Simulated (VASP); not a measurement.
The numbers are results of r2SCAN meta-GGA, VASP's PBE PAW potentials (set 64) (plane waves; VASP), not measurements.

A VASP calculation is set up with these files.

**KPOINTS**
```
Automatic mesh
0
Gamma
4 7 5
0 0 0
```

### INCAR
```
LREAL=.FALSE.   # projection in real space or not
IBRION=2   # conjugate gradients
EDIFFG=-0.02   # ionic stop
SYSTEM=ErSi
METAGGA=R2SCAN
ALGO=Normal   # blocked Davidson
LWAVE=.FALSE.
LMAXMIX=6   # l cut-off of mixed one-centre charges
NSW=60   # most ionic steps
SIGMA=0.1
ENCUT=400
ISMEAR=1   # Methfessel-Paxton
PREC=Accurate
LMIXTAU=.TRUE.
LASPH=.TRUE.   # aspherical one-centre terms
ISIF=3
NELM=100
LCHARG=.FALSE.
EDIFF=1E-6
```

File POSCAR:
```
ErSi
1.0
  7.7179661669   0.0000000000   0.0000000000
  0.0000000000   3.7765824333   0.0000000000
  0.0000000000   0.0000000000   5.5692830365
Er Si
4 4
Cartesian
  5.2479438138   0.9441456083   4.9283157528
  2.4700223531   2.8324368250   0.6409672837
  6.3290054366   2.8324368250   2.1436742345
  1.3889607303   0.9441456083   3.4256088020
  4.1590296945   0.9441456083   2.0586581376
  3.5589364724   2.8324368250   3.5106248989
  7.4179195559   2.8324368250   4.8432996559
  0.3000466110   0.9441456083   0.7259833806
```

POTCAR, in this order: Er_3 Si (PBE.64 set). Program: vasp_std.

Output

**OUTCAR**
```
 ion  position               nearest neighbor table
   1  0.680  0.250  0.885-   7 2.88   7 2.88   6 2.90   6 2.90   5 2.91   5 3.07   8 3.09   3 3.53
                             3 3.53   3 3.53   3 3.53   2 3.60   2 3.60
   2  0.320  0.750  0.115-   8 2.88   8 2.88   5 2.90   5 2.90   6 2.91   6 3.07   7 3.09   4 3.53
                             4 3.53   4 3.53   4 3.53   1 3.60   1 3.60
   3  0.820  0.750  0.385-   5 2.88   5 2.88   8 2.90   8 2.90   7 2.91   7 3.07   6 3.09   1 3.53
                             1 3.53   1 3.53   1 3.53   4 3.60   4 3.60
   4  0.180  0.250  0.615-   6 2.88   6 2.88   7 2.90   7 2.90   8 2.91   8 3.07   5 3.09   2 3.53
                             2 3.53   2 3.53   2 3.53   3 3.60   3 3.60
   5  0.539  0.250  0.370-   6 2.46   6 2.46   3 2.88   3 2.88   2 2.90   2 2.90   1 2.91   1 3.07
                             4 3.09
   6  0.461  0.750  0.630-   5 2.46   5 2.46   4 2.88   4 2.88   1 2.90   1 2.90   2 2.91   2 3.07
                             3 3.09
   7  0.961  0.750  0.870-   8 2.46   8 2.46   1 2.88   1 2.88   4 2.90   4 2.90   3 2.91   3 3.07
                             2 3.09
   8  0.039  0.250  0.130-   7 2.46   7 2.46   2 2.88   2 2.88   3 2.90   3 2.90   4 2.91   4 3.07
                             1 3.09
  LATTYP: Found a simple orthorhombic cell.
 ALAT       =     3.7765824333
 B/A-ratio  =     1.4746885934
 C/A-ratio  =     2.0436376812
 Subroutine PRICEL returns:
 Original cell was already a primitive cell.
 Subroutine GETGRP returns: Found  8 space group operations
The static configuration has the point symmetry S_2 .
...
```

OSZICAR:
```
       N       E                     dE             d eps       ncg     rms          rms(c)
DAV:   1     0.197025345186E+03    0.19703E+03   -0.19392E+04  3729   0.142E+03
DAV:   2    -0.140074027611E+03   -0.33710E+03   -0.32957E+03  3758   0.895E+02
DAV:   3    -0.178438495439E+03   -0.38364E+02   -0.36271E+02  3853   0.240E+02
DAV:   4    -0.182884563614E+03   -0.44461E+01   -0.41066E+01  3976   0.580E+01
DAV:   5    -0.183218409802E+03   -0.33385E+00   -0.31736E+00  3944   0.130E+01    0.568E+01
DAV:   6    -0.179196319732E+03    0.40221E+01   -0.15573E+00  3816   0.185E+01    0.317E+01
DAV:   7    -0.175329496551E+03    0.38668E+01   -0.21537E+00  3448   0.170E+01    0.208E+00
DAV:   8    -0.177669259103E+03   -0.23398E+01   -0.32151E+00  3336   0.101E+01    0.537E+00
DAV:   9    -0.178136611064E+03   -0.46735E+00   -0.15681E-01  3624   0.476E+00    0.139E+00
DAV:  10    -0.177758598459E+03    0.37801E+00   -0.29209E-01  3624   0.455E+00    0.603E-01
DAV:  11    -0.177784192743E+03   -0.25594E-01   -0.16891E-02  3928   0.172E+00    0.395E-01
DAV:  12    -0.177799969992E+03   -0.15777E-01   -0.53662E-03  3560   0.603E-01    0.234E-01
DAV:  13    -0.177805826148E+03   -0.58562E-02   -0.25197E-03  3624   0.459E-01    0.186E-01
DAV:  14    -0.177807324155E+03   -0.14980E-02   -0.31611E-03  3808   0.400E-01    0.108E-01
DAV:  15    -0.177807380356E+03   -0.56200E-04   -0.83395E-04  3712   0.230E-01    0.761E-02
DAV:  16    -0.177807061640E+03    0.31872E-03   -0.19326E-04  4048   0.130E-01    0.853E-02
DAV:  17    -0.177807547541E+03   -0.48590E-03   -0.61325E-04  3592   0.169E-01    0.258E-02
DAV:  18    -0.177807549416E+03   -0.18744E-05   -0.15901E-05  3048   0.667E-02    0.281E-02
DAV:  19    -0.177807547320E+03    0.20955E-05   -0.23052E-06  2096   0.180E-02    0.146E-02
DAV:  20    -0.177807551128E+03   -0.38081E-05   -0.46889E-06  2192   0.360E-02    0.446E-03
DAV:  21    -0.177807555444E+03   -0.43153E-05   -0.16069E-05  2760   0.235E-02    0.182E-02
DAV:  22    -0.177807555201E+03    0.24269E-06   -0.14114E-06  1888   0.263E-02
   1 F= -.17780756E+03 E0= -.17780716E+03  d E =-.177808E+03
       N       E                     dE             d eps       ncg     rms          rms(c)
DAV:   1    -0.178008389002E+03   -0.20083E+00   -0.59319E+00  3346   0.280E+01    0.731E+00
DAV:   2    -0.177894475584E+03    0.11391E+00   -0.68898E-01  3421   0.122E+01    0.207E+00
DAV:   3    -0.177828427502E+03    0.66048E-01   -0.89523E-02  3511   0.498E+00    0.696E-01
DAV:   4    -0.177814883825E+03    0.13544E-01   -0.47480E-02  3793   0.283E+00    0.470E-01
DAV:   5    -0.177815481517E+03   -0.59769E-03   -0.10073E-02  3486   0.107E+00    0.155E-01
DAV:   6    -0.177815429201E+03    0.52316E-04   -0.22078E-03  3608   0.624E-01    0.777E-02
DAV:   7    -0.177815525964E+03   -0.96763E-04   -0.25785E-04  3706   0.183E-01    0.304E-02
DAV:   8    -0.177815448905E+03    0.77060E-04   -0.24947E-04  3880   0.166E-01    0.177E-02
DAV:   9    -0.177815489976E+03   -0.41071E-04   -0.11919E-04  3586   0.916E-02    0.304E-02
DAV:  10    -0.177815491367E+03   -0.13916E-05   -0.11906E-05  3024   0.380E-02    0.126E-02
DAV:  11    -0.177815487292E+03    0.40750E-05   -0.81827E-07  1872   0.173E-02    0.859E-03
DAV:  12    -0.177815484663E+03    0.26296E-05   -0.95585E-07  1867   0.188E-02    0.354E-03
DAV:  13    -0.177815484275E+03    0.38753E-06   -0.51072E-07  1851   0.165E-02
   2 F= -.17781548E+03 E0= -.17781542E+03  d E =-.792907E-02
       N       E                     dE             d eps       ncg     rms          rms(c)
DAV:   1    -0.177884471269E+03   -0.68987E-01   -0.13705E+00  3332   0.147E+01    0.337E+00
DAV:   2    -0.177858982773E+03    0.25488E-01   -0.14584E-01  3450   0.545E+00    0.943E-01
DAV:   3    -0.177843775473E+03    0.15207E-01   -0.18594E-02  3496   0.227E+00    0.337E-01
DAV:   4    -0.177840789627E+03    0.29858E-02   -0.10415E-02  3856   0.136E+00    0.242E-01
DAV:   5    -0.177840614167E+03    0.17546E-03   -0.23798E-03  3532   0.481E-01    0.654E-02
DAV:   6    -0.177840751034E+03   -0.13687E-03   -0.55449E-04  3601   0.299E-01    0.345E-02
DAV:   7    -0.177840743520E+03    0.75140E-05   -0.64038E-05  3880   0.853E-02    0.119E-02
DAV:   8    -0.177840737323E+03    0.61966E-05   -0.44814E-05  3864   0.676E-02    0.558E-03
DAV:   9    -0.177840739986E+03   -0.26625E-05   -0.15716E-05  2992   0.361E-02    0.124E-02
DAV:  10    -0.177840742518E+03   -0.25325E-05   -0.15264E-06  1891   0.219E-02    0.580E-03
DAV:  11    -0.177840743960E+03   -0.14422E-05   -0.91036E-07  1851   0.220E-02    0.124E-03
DAV:  12    -0.177840744421E+03   -0.46024E-06   -0.71639E-07  1809   0.177E-02
   3 F= -.17784074E+03 E0= -.17784055E+03  d E =-.331892E-01
       N       E                     dE             d eps       ncg     rms          rms(c)
DAV:   1    -0.177840779499E+03   -0.35538E-04   -0.68901E-04  3473   0.318E-01    0.773E-02
DAV:   2    -0.177840749489E+03    0.30010E-04   -0.74597E-05  3597   0.126E-01    0.219E-02
DAV:   3    -0.177840735598E+03    0.13891E-04   -0.77826E-06  2661   0.510E-02    0.788E-03
DAV:   4    -0.177840732520E+03    0.30785E-05   -0.40514E-06  2171   0.409E-02    0.533E-03
DAV:   5    -0.177840734135E+03   -0.16158E-05   -0.20332E-06  1843   0.242E-02    0.282E-03
DAV:   6    -0.177840734852E+03   -0.71680E-06   -0.84356E-07  1599   0.212E-02
   4 F= -.17784073E+03 E0= -.17784054E+03  d E =-.331797E-01
       N       E                     dE             d eps       ncg     rms          rms(c)
DAV:   1    -0.177840742962E+03   -0.88268E-05   -0.64682E-04  3438   0.323E-01    0.799E-02
DAV:   2    -0.177840713602E+03    0.29360E-04   -0.76537E-05  3540   0.133E-01    0.223E-02
DAV:   3    -0.177840699675E+03    0.13927E-04   -0.75272E-06  2504   0.510E-02    0.775E-03
DAV:   4    -0.177840696468E+03    0.32076E-05   -0.34607E-06  2036   0.411E-02    0.527E-03
DAV:   5    -0.177840698049E+03   -0.15814E-05   -0.21529E-06  1757   0.255E-02    0.291E-03
DAV:   6    -0.177840698840E+03   -0.79141E-06   -0.96006E-07  1431   0.240E-02
   5 F= -.17784070E+03 E0= -.17784051E+03  d E =-.331436E-01
       N       E                     dE             d eps       ncg     rms          rms(c)
DAV:   1    -0.177841714986E+03   -0.10169E-02   -0.47203E-02  3827   0.245E+00    0.194E-01
DAV:   2    -0.177841563387E+03    0.15160E-03   -0.24533E-03  3680   0.721E-01    0.899E-02
DAV:   3    -0.177841492367E+03    0.71020E-04   -0.22417E-04  3976   0.190E-01    0.345E-02
DAV:   4    -0.177841462088E+03    0.30279E-04   -0.77289E-05  4208   0.912E-02    0.174E-02
DAV:   5    -0.177841468017E+03   -0.59285E-05   -0.19133E-05  3600   0.356E-02    0.867E-03
DAV:   6    -0.177841464936E+03    0.30809E-05   -0.46274E-06  2443   0.247E-02    0.320E-03
DAV:   7    -0.177841467715E+03   -0.27790E-05   -0.33515E-06  2347   0.275E-02    0.122E-03
DAV:   8    -0.177841468132E+03   -0.41750E-06   -0.34646E-07  1809   0.936E-03
   6 F= -.17784147E+03 E0= -.17784131E+03  d E =-.769292E-03
```

File OUTCAR:
```
------------------------ aborting loop because EDIFF is reached ----------------------------------------
  FORCE on cell =-STRESS in cart. coord.  units (eV):
  Direction    XX          YY          ZZ          XY          YZ          ZX
  --------------------------------------------------------------------------------------
  Total        0.0141421     -0.1360348     -0.0738956      0.0000000     -0.0000000      0.0000000
  in kB        0.1360719     -1.3088921     -0.7110050      0.0000000     -0.0000000      0.0000000
  external PRESSURE =      -0.6279417 kB  Pullay stress =       0.0000000 kB
  volume of cell :      166.52
      direct lattice vectors                 reciprocal lattice vectors
     7.811654482  0.000000000  0.000000000     0.128013854  0.000000000  0.000000000
     0.000000000  3.798470018 -0.000000000     0.000000000  0.263263892  0.000000000
     0.000000000 -0.000000000  5.611836860     0.000000000  0.000000000  0.178194774
 POSITION                                       TOTAL-FORCE (eV/Angst)
 -----------------------------------------------------------------------------------
      5.31031      0.94962      4.96513         0.001496      0.000000     -0.001671
      2.50134      2.84885      0.64671        -0.001496     -0.000000      0.001671
      6.40717      2.84885      2.15921        -0.001496      0.000000     -0.001671
      1.40449      0.94962      3.45262         0.001496     -0.000000      0.001671
      4.20684      0.94962      2.07643        -0.007154     -0.000000      0.005816
      3.60482      2.84885      3.53540         0.007154      0.000000     -0.005816
      7.51065      2.84885      4.88235         0.007154     -0.000000      0.005816
      0.30101      0.94962      0.72949        -0.007154      0.000000     -0.005816
 -----------------------------------------------------------------------------------
    total drift:                                0.000000      0.000000      0.000000
  FREE ENERGIE OF THE ION-ELECTRON SYSTEM (eV)
  ---------------------------------------------------
  free  energy   TOTEN  =      -177.8414681324 eV

  energy  without entropy=     -177.8409810283  energy(sigma->0) =     -177.84130576

 reached required accuracy - stopping structural energy minimisation
```
(Selected blocks of OUTCAR.)

File CONTCAR:
```
ErSi
   1.00000000000000
     7.8116544821661344    0.0000000000000000    0.0000000000000000
     0.0000000000000000    3.7984700176339383   -0.0000000000000000
     0.0000000000000000   -0.0000000000000000    5.6118368598221116
  Er              Si
     4     4
Direct
     0.6797937494307337    0.2500000000000000    0.8847603266927070
     0.3202062505692663    0.7500000000000000    0.1152396733072930
     0.8202062505692663    0.7500000000000000    0.3847603266927070
     0.1797937494307338    0.2500000000000000    0.6152396733072930
     0.5385332389671740    0.2500000000000000    0.3700094274820306
     0.4614667610328261    0.7500000000000000    0.6299905725179694
     0.9614667610328260    0.7500000000000000    0.8700094274820306
     0.0385332389671739    0.2500000000000000    0.1299905725179694
```

The 4f electrons are frozen in the core of the lanthanide potential, so 4f levels and their magnetism are missing. Energy and stress use the plane-wave basis of the starting cell.

The structure comes from a computed database's ErSi entry (Pnma); how it stands against other phases isn't given here. This run relaxes it. Symmetry was kept, so distortions that lower it aren't found. The start is the result of an earlier pass.
